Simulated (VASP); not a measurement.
These are r2SCAN meta-GGA, VASP's PBE PAW potentials (set 64) (plane waves; VASP 6.6.1) values and carry that method's errors.

A VASP calculation is set up with these files.

KPOINTS:
```
Automatic mesh
0
Gamma
7 7 7
0 0 0
```

File POSCAR:
```
Cu3N
3.7922450
  0.9999999845   0.0000000000   0.0000000000
  0.0000000000   0.9999999845   0.0000000000
  0.0000000000   0.0000000000   0.9999999845
N Cu
1 3
Cart
  0.0000000000   0.0000000000   0.0000000000
  0.4999999923   0.0000000000   0.0000000000
  0.0000000000   0.0000000000   0.4999999923
  0.0000000000   0.4999999923   0.0000000000
```

### INCAR
```
ALGO  =  Normal
EDIFF  =  1E-7
ENCUT  =  520
ISIF  =  2
ISMEAR  =  -5
LASPH  =  .TRUE.
LCHARG  =  .FALSE.
LMAXMIX  =  4
LMIXTAU  =  .TRUE.
LORBIT  =  11
LREAL  =  .FALSE.
LWAVE  =  .FALSE.
METAGGA  =  R2SCAN
NEDOS  =  601
NELM  =  100
PREC  =  Accurate
SYSTEM  =  Cu3N
```

File KPOINTS_OPT:
```
k-points along high-symmetry lines
10
Line-mode
Reciprocal
  0.000000   0.000000   0.000000 ! GAMMA
  0.000000   0.500000   0.000000 ! X

  0.000000   0.500000   0.000000 ! X
  0.500000   0.500000   0.000000 ! M

  0.500000   0.500000   0.000000 ! M
  0.000000   0.000000   0.000000 ! GAMMA

  0.000000   0.000000   0.000000 ! GAMMA
  0.500000   0.500000   0.500000 ! R

  0.500000   0.500000   0.500000 ! R
  0.000000   0.500000   0.000000 ! X

  0.500000   0.500000   0.500000 ! R
  0.500000   0.500000   0.000000 ! M
```

POTCAR, in this order: N Cu (PBE.64 set). Program: vasp_std.

The resulting files:

### OSZICAR
```
       N       E                     dE             d eps       ncg     rms          rms(c)
DAV:   1     0.267395829096E+03    0.26740E+03   -0.18381E+04   920   0.268E+03
DAV:   2    -0.171243779501E+02   -0.28452E+03   -0.27754E+03   920   0.421E+02
DAV:   3    -0.510548753316E+02   -0.33930E+02   -0.33207E+02  1316   0.182E+02
DAV:   4    -0.522923607937E+02   -0.12375E+01   -0.12330E+01  1318   0.378E+01
DAV:   5    -0.523073253727E+02   -0.14965E-01   -0.14962E-01  1382   0.381E+00    0.156E+01
DAV:   6    -0.436086074116E+02    0.86987E+01   -0.65621E+01  1022   0.189E+02    0.115E+01
DAV:   7    -0.406507704243E+02    0.29578E+01   -0.15459E+01  1088   0.945E+01    0.271E+00
DAV:   8    -0.407261807401E+02   -0.75410E-01   -0.89407E-01  1426   0.127E+01    0.145E+00
DAV:   9    -0.406865210537E+02    0.39660E-01   -0.92196E-02  1178   0.381E+00    0.469E-01
DAV:  10    -0.406951852391E+02   -0.86642E-02   -0.14545E-01   983   0.568E+00    0.212E-01
DAV:  11    -0.407156696360E+02   -0.20484E-01   -0.85054E-03  1194   0.961E-01    0.228E-01
DAV:  12    -0.407220997884E+02   -0.64302E-02   -0.12179E-02  1200   0.176E+00    0.929E-02
DAV:  13    -0.407219515787E+02    0.14821E-03   -0.19507E-03  1300   0.617E-01    0.390E-02
DAV:  14    -0.407221155506E+02   -0.16397E-03   -0.29298E-04  1188   0.168E-01    0.108E-02
DAV:  15    -0.407221113692E+02    0.41814E-05   -0.31510E-05  1122   0.533E-02    0.573E-03
DAV:  16    -0.407221210930E+02   -0.97239E-05   -0.14445E-05  1162   0.565E-02    0.406E-03
DAV:  17    -0.407221208754E+02    0.21767E-06   -0.85442E-07  1244   0.119E-02    0.175E-03
DAV:  18    -0.407221210492E+02   -0.17379E-06   -0.35330E-07   951   0.791E-03    0.674E-04
DAV:  19    -0.407221210627E+02   -0.13520E-07   -0.68447E-08   579   0.327E-03
   1 F= -.40722121E+02 E0= -.40722121E+02  d E =0.000000E+00
       N       E                     dE             ncg
       N       E                     dE             ncg
       N       E                     dE             ncg
```

File OUTCAR:
```
------------------------ aborting loop because EDIFF is reached ----------------------------------------
  FORCE on cell =-STRESS in cart. coord.  units (eV):
  Direction    XX          YY          ZZ          XY          YZ          ZX
  --------------------------------------------------------------------------------------
  Total        0.0600123      0.0600123      0.0600123      0.0000000     -0.0000000     -0.0000000
  in kB        1.7630375      1.7630375      1.7630375      0.0000000     -0.0000000     -0.0000000
  external PRESSURE =       1.7630375 kB  Pullay stress =       0.0000000 kB
  volume of cell :       54.54
      direct lattice vectors                 reciprocal lattice vectors
     3.792244941  0.000000000  0.000000000     0.263696047  0.000000000  0.000000000
     0.000000000  3.792244941  0.000000000     0.000000000  0.263696047  0.000000000
     0.000000000  0.000000000  3.792244941     0.000000000  0.000000000  0.263696047
 POSITION                                       TOTAL-FORCE (eV/Angst)
 -----------------------------------------------------------------------------------
      0.00000      0.00000      0.00000         0.000000      0.000000      0.000000
      1.89612      0.00000      0.00000         0.000000      0.000000      0.000000
      0.00000      0.00000      1.89612         0.000000      0.000000      0.000000
      0.00000      1.89612      0.00000         0.000000      0.000000      0.000000
 -----------------------------------------------------------------------------------
    total drift:                               -0.000000      0.000000     -0.000000
  FREE ENERGIE OF THE ION-ELECTRON SYSTEM (eV)
  ---------------------------------------------------
  free  energy   TOTEN  =       -40.7221210627 eV

  energy  without entropy=      -40.7221210627  energy(sigma->0) =      -40.72212106

 total charge

# of ion       s       p       d       tot
------------------------------------------
    1        1.217   2.552   0.000   3.769
    2        0.439   0.407   9.247  10.093
    3        0.439   0.407   9.247  10.093
    4        0.439   0.407   9.247  10.093
--------------------------------------------------
tot          2.535   3.772  27.741  34.048
```
(Selected blocks of OUTCAR.)

The structure was generated: Cu3N was put into the ReO3 type (Pm-3m), which need not be its known phase. It was relaxed first, which changed the volume by +23 %.
